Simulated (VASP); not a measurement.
OSZICAR of a VASP run on Cd (hcp):

OSZICAR:
```
       N       E                     dE             d eps       ncg     rms          rms(c)
DAV:   1     0.142371019803E+03    0.14237E+03   -0.11630E+04  2440   0.123E+03
DAV:   2     0.130757323580E+01   -0.14106E+03   -0.13882E+03  2496   0.343E+02
DAV:   3    -0.156707296754E+01   -0.28746E+01   -0.28678E+01  3000   0.585E+01
DAV:   4    -0.157014580356E+01   -0.30728E-02   -0.30727E-02  2856   0.163E+00
DAV:   5    -0.157015428356E+01   -0.84800E-05   -0.84801E-05  2944   0.803E-02    0.417E+00
DAV:   6    -0.148139655978E+01    0.88758E-01   -0.26691E-01  2544   0.658E+00    0.337E+00
DAV:   7    -0.147728877408E+01    0.41078E-02   -0.28818E-02  2760   0.172E+00    0.161E+00
DAV:   8    -0.147763997572E+01   -0.35120E-03   -0.32298E-03  2672   0.816E-01    0.880E-02
DAV:   9    -0.147768811157E+01   -0.48136E-04   -0.23866E-05  3000   0.551E-02    0.320E-02
DAV:  10    -0.147772287138E+01   -0.34760E-04   -0.33111E-05  2688   0.658E-02    0.293E-03
DAV:  11    -0.147772325136E+01   -0.37998E-06   -0.25606E-08  1840   0.178E-03
   1 F= -.14777233E+01 E0= -.14777752E+01  d E =-.147772E+01
       N       E                     dE             d eps       ncg     rms          rms(c)
DAV:   1    -0.155571101329E+01   -0.77988E-01   -0.30200E+00  2552   0.160E+01    0.134E+00
DAV:   2    -0.150871967556E+01    0.46991E-01   -0.40249E-02  2576   0.271E+00    0.723E-01
DAV:   3    -0.148839371397E+01    0.20326E-01   -0.26105E-02  2640   0.155E+00    0.264E-01
DAV:   4    -0.148767000116E+01    0.72371E-03   -0.34045E-03  2768   0.631E-01    0.137E-01
DAV:   5    -0.148765311888E+01    0.16882E-04   -0.14425E-04  2720   0.145E-01    0.428E-02
DAV:   6    -0.148764527357E+01    0.78453E-05   -0.42939E-05  2616   0.850E-02    0.767E-03
DAV:   7    -0.148764503976E+01    0.23382E-06   -0.55280E-07  1520   0.871E-03
   2 F= -.14876450E+01 E0= -.14880157E+01  d E =-.992179E-02
       N       E                     dE             d eps       ncg     rms          rms(c)
DAV:   1    -0.153052502013E+01   -0.42880E-01   -0.17795E+00  2536   0.123E+01    0.101E+00
DAV:   2    -0.150346848791E+01    0.27057E-01   -0.22315E-02  2584   0.202E+00    0.550E-01
DAV:   3    -0.149163266355E+01    0.11836E-01   -0.15822E-02  2584   0.119E+00    0.195E-01
DAV:   4    -0.149129881907E+01    0.33384E-03   -0.19218E-03  2784   0.483E-01    0.104E-01
DAV:   5    -0.149128859113E+01    0.10228E-04   -0.80473E-05  2648   0.111E-01    0.341E-02
DAV:   6    -0.149128329401E+01    0.52971E-05   -0.23485E-05  2624   0.629E-02    0.513E-03
DAV:   7    -0.149128310983E+01    0.18418E-06   -0.17536E-07  1336   0.402E-03
   3 F= -.14912831E+01 E0= -.14912808E+01  d E =-.135599E-01
       N       E                     dE             d eps       ncg     rms          rms(c)
DAV:   1    -0.165009342023E+01   -0.15881E+00   -0.70196E+00  2544   0.243E+01    0.202E+00
DAV:   2    -0.153919941197E+01    0.11089E+00   -0.93987E-02  2616   0.393E+00    0.110E+00
DAV:   3    -0.149043478865E+01    0.48765E-01   -0.66856E-02  2560   0.236E+00    0.385E-01
DAV:   4    -0.148911370087E+01    0.13211E-02   -0.75222E-03  2768   0.943E-01    0.218E-01
DAV:   5    -0.148906826581E+01    0.45435E-04   -0.23316E-04  2680   0.186E-01    0.523E-02
DAV:   6    -0.148905674917E+01    0.11517E-04   -0.65422E-05  2632   0.104E-01    0.962E-03
DAV:   7    -0.148905622328E+01    0.52588E-06   -0.68607E-07  1664   0.781E-03
   4 F= -.14890562E+01 E0= -.14887212E+01  d E =-.113330E-01
       N       E                     dE             d eps       ncg     rms          rms(c)
DAV:   1    -0.155799963203E+01   -0.68943E-01   -0.28989E+00  2560   0.156E+01    0.127E+00
DAV:   2    -0.151234605484E+01    0.45654E-01   -0.32340E-02  2552   0.231E+00    0.703E-01
DAV:   3    -0.149237137149E+01    0.19975E-01   -0.31410E-02  2592   0.169E+00    0.225E-01
DAV:   4    -0.149238965133E+01   -0.18280E-04   -0.28445E-03  2640   0.670E-01    0.138E-01
DAV:   5    -0.149237372567E+01    0.15926E-04   -0.10309E-04  2704   0.132E-01    0.526E-02
DAV:   6    -0.149236738762E+01    0.63380E-05   -0.33733E-05  2664   0.733E-02    0.945E-03
DAV:   7    -0.149236761543E+01   -0.22781E-06   -0.60699E-07  1344   0.879E-03
   5 F= -.14923676E+01 E0= -.14923316E+01  d E =-.146444E-01
       N       E                     dE             d eps       ncg     rms          rms(c)
DAV:   1    -0.149251186131E+01   -0.14447E-03   -0.63037E-03  2560   0.728E-01    0.603E-02
DAV:   2    -0.149241414911E+01    0.97712E-04   -0.76185E-05  2560   0.118E-01    0.329E-02
DAV:   3    -0.149236978977E+01    0.44359E-04   -0.64684E-05  2600   0.759E-02    0.111E-02
DAV:   4    -0.149236876295E+01    0.10268E-05   -0.66056E-06  2592   0.304E-02    0.637E-03
DAV:   5    -0.149236872895E+01    0.34000E-07   -0.32009E-07  1256   0.726E-03
   6 F= -.14923687E+01 E0= -.14923175E+01  d E =-.146455E-01
       N       E                     dE             d eps       ncg     rms          rms(c)
DAV:   1    -0.151434865622E+01   -0.21980E-01   -0.43132E-01  2432   0.866E+00    0.111E+00
DAV:   2    -0.149430365276E+01    0.20045E-01   -0.55798E-02  2448   0.320E+00    0.327E-01
DAV:   3    -0.149298146152E+01    0.13222E-02   -0.26617E-03  2656   0.592E-01    0.275E-01
DAV:   4    -0.149264810843E+01    0.33335E-03   -0.25494E-04  2600   0.123E-01    0.235E-02
DAV:   5    -0.149264617921E+01    0.19292E-05   -0.70545E-06  2776   0.269E-02    0.145E-02
DAV:   6    -0.149264768217E+01   -0.15030E-05   -0.32427E-06  2232   0.208E-02    0.834E-03
DAV:   7    -0.149264716290E+01    0.51927E-06   -0.49891E-07  1320   0.799E-03
   7 F= -.14926472E+01 E0= -.14925692E+01  d E =-.278434E-03
       N       E                     dE             d eps       ncg     rms          rms(c)
DAV:   1    -0.149358105415E+01   -0.93337E-03   -0.17967E-02  2432   0.176E+00    0.223E-01
DAV:   2    -0.149272877767E+01    0.85228E-03   -0.23911E-03  2448   0.663E-01    0.643E-02
DAV:   3    -0.149267724393E+01    0.51534E-04   -0.11152E-04  2664   0.120E-01    0.536E-02
DAV:   4    -0.149267089220E+01    0.63517E-05   -0.11076E-05  2584   0.258E-02    0.431E-03
DAV:   5    -0.149267106778E+01   -0.17557E-06   -0.25867E-07  1400   0.551E-03
   8 F= -.14926711E+01 E0= -.14925994E+01  d E =-.302339E-03
```

Task: Which electronic solver shows in the log?

Result: It is blocked Davidson (ALGO = Normal, or the opening steps of other solvers). The INCAR had ALGO = Normal.

Task: Can the final energy be trusted as converged?

Result: The run converged. It stopped with EDIFF = 1E-6, NELM = 100, NSW = 60 and EDIFFG = -0.01 after 8 ionic steps (PBE GGA, plane waves, VASP's PBE PAW potentials (set 64)).

The compound is Cd in the hcp structure. This run relaxes it. Symmetry was kept, so distortions that lower it aren't found. The start is the result of an earlier pass.
